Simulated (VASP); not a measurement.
OSZICAR of a VASP run on TiTe₂:

### OSZICAR
```
       N       E                     dE             d eps       ncg     rms          rms(c)
DAV:   1     0.118864969221E+03    0.11886E+03   -0.90341E+03  1640   0.804E+02
DAV:   2    -0.402116444837E+01   -0.12289E+03   -0.12115E+03  1728   0.233E+02
DAV:   3    -0.179443634657E+02   -0.13923E+02   -0.13826E+02  2488   0.670E+01
DAV:   4    -0.186684227603E+02   -0.72406E+00   -0.72350E+00  1832   0.150E+01
DAV:   5    -0.187279444312E+02   -0.59522E-01   -0.59520E-01  2144   0.329E+00    0.118E+01
DAV:   6    -0.188901748335E+02   -0.16223E+00   -0.58759E+01  1840   0.451E+01    0.176E+01
DAV:   7    -0.166158217313E+02    0.22744E+01   -0.56771E+01  1936   0.415E+01    0.627E+00
DAV:   8    -0.161613579518E+02    0.45446E+00   -0.19439E+00  1568   0.968E+00    0.262E+00
DAV:   9    -0.161422900843E+02    0.19068E-01   -0.16325E+00  1904   0.768E+00    0.209E+00
DAV:  10    -0.161113492750E+02    0.30941E-01   -0.83843E-01  1760   0.601E+00    0.104E+00
DAV:  11    -0.160981551605E+02    0.13194E-01   -0.11373E-01  1680   0.235E+00    0.262E-01
DAV:  12    -0.160984569473E+02   -0.30179E-03   -0.35275E-03  1048   0.488E-01
   1 F= -.16098457E+02 E0= -.16079450E+02  d E =-.160985E+02
       N       E                     dE             d eps       ncg     rms          rms(c)
DAV:   1    -0.161079861330E+02   -0.98310E-02   -0.18912E+00  1656   0.272E+01    0.450E-01
DAV:   2    -0.161249887154E+02   -0.17003E-01   -0.21603E-01  1312   0.407E+00    0.429E-01
DAV:   3    -0.161234715972E+02    0.15171E-02   -0.22056E-02  1776   0.112E+00    0.155E-01
DAV:   4    -0.161235690602E+02   -0.97463E-04   -0.28157E-03  1160   0.366E-01
   2 F= -.16123569E+02 E0= -.16103703E+02  d E =-.251121E-01
       N       E                     dE             d eps       ncg     rms          rms(c)
DAV:   1    -0.161002845294E+02    0.23187E-01   -0.44855E+00  1656   0.419E+01    0.674E-01
DAV:   2    -0.161397424030E+02   -0.39458E-01   -0.44498E-01  1312   0.604E+00    0.394E-01
DAV:   3    -0.161399097064E+02   -0.16730E-03   -0.25019E-02  1928   0.126E+00    0.239E-01
DAV:   4    -0.161398017016E+02    0.10800E-03   -0.98425E-03  1336   0.613E-01
   3 F= -.16139802E+02 E0= -.16119121E+02  d E =-.413448E-01
       N       E                     dE             d eps       ncg     rms          rms(c)
DAV:   1    -0.161398459602E+02    0.63746E-04   -0.25224E-02  1648   0.307E+00    0.834E-02
DAV:   2    -0.161401082381E+02   -0.26228E-03   -0.28784E-03  1328   0.481E-01
   4 F= -.16140108E+02 E0= -.16119560E+02  d E =-.416513E-01
       N       E                     dE             d eps       ncg     rms          rms(c)
DAV:   1    -0.161400291450E+02   -0.18318E-03   -0.34388E-01  1640   0.117E+01    0.171E-01
DAV:   2    -0.161431004357E+02   -0.30713E-02   -0.33322E-02  1312   0.166E+00    0.686E-02
DAV:   3    -0.161431541902E+02   -0.53755E-04   -0.97522E-04  1128   0.300E-01
   5 F= -.16143154E+02 E0= -.16122771E+02  d E =-.304595E-02
       N       E                     dE             d eps       ncg     rms          rms(c)
DAV:   1    -0.161400453146E+02    0.30551E-02   -0.49809E-01  1640   0.141E+01    0.206E-01
DAV:   2    -0.161445531387E+02   -0.45078E-02   -0.49608E-02  1328   0.202E+00    0.107E-01
DAV:   3    -0.161446319146E+02   -0.78776E-04   -0.19778E-03  1560   0.390E-01
   6 F= -.16144632E+02 E0= -.16124125E+02  d E =-.452368E-02
       N       E                     dE             d eps       ncg     rms          rms(c)
DAV:   1    -0.161445803018E+02   -0.27163E-04   -0.10239E-02  1632   0.199E+00    0.653E-02
DAV:   2    -0.161447093645E+02   -0.12906E-03   -0.16473E-03   824   0.357E-01
   7 F= -.16144709E+02 E0= -.16124196E+02  d E =-.460113E-02
       N       E                     dE             d eps       ncg     rms          rms(c)
DAV:   1    -0.161445356100E+02    0.44692E-04   -0.76207E-02  1640   0.524E+00    0.789E-02
DAV:   2    -0.161451751265E+02   -0.63952E-03   -0.67178E-03  1344   0.743E-01
   8 F= -.16145175E+02 E0= -.16124843E+02  d E =-.465762E-03
```

Which electronic solver shows in the log?

It is blocked Davidson (ALGO = Normal, or the opening steps of other solvers). The INCAR had ALGO = Normal.

Can the final energy be trusted as converged?

Self-consistency was reached. It stopped with EDIFF = 1E-03, NELM = 100, NSW = 50 and EDIFFG = -0.03 after 8 ionic steps (PBE GGA, plane waves, VASP's PBE PAW potentials (set 64)).  The cell holds a wide vacuum, so values per volume refer to the whole cell.

The cell is a sheet with vacuum, built from a generated structure.
